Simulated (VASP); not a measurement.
The cell holds one HfO$_{2}$ (fluorite) (111) slab, with vacuum along c, ions free to move until forces fall under 0.03 eV/Å, no reconstruction beyond this cell, dipole correction on. Ionisation potential and electron affinity count from the cell's own band edges, surface states included.

Input:

```
HfO2
1.0
    3.58672     0.00000     0.00000
   -1.79336     3.10619     0.00000
    0.00000     0.00000    29.62027
O Hf
10 5
Cartesian
  3.58672   0.00000   8.19455
  1.79336   1.03540  11.12800
  0.00000   2.07080   9.71916
  0.00000   2.07080  14.07797
  1.79336   3.10619  12.60285
  3.58672   0.00000  17.01742
  1.79336   1.03540  15.54230
  1.79336   1.03540  19.90111
  0.00000   2.07080  18.49227
  3.58672   0.00000  21.42572
  1.79336   1.03540   8.98677
  0.00000   2.07080  11.86889
  3.58672   0.00000  14.81013
  1.79336   1.03540  17.75138
  0.00000   2.07080  20.63350
```

Method: PBE GGA, VASP's PBE PAW potentials (set 64) (plane waves; VASP). Numerical set-up: 450 eV cut-off, 7×7×1 Γ-centred mesh, Gaussian smearing of 0.050 eV, potentials O Hf_pv.

Slab and bulk use different k-meshes, so the surface energy is good to a few per cent at best.

**Question.** Predict its surface energy, ionisation potential, electron affinity.

**Answer.** 
```
Item                      Value
--------------------  ---------
surface energy        0.87 J/m²
ionisation potential    6.91 eV
electron affinity       2.85 eV
```

The cell is a thin slab with vacuum, built from HfO2 (fluorite, the high-temperature cubic form, which is unstable at 0 K; the monoclinic form is the stable one): (111) face.
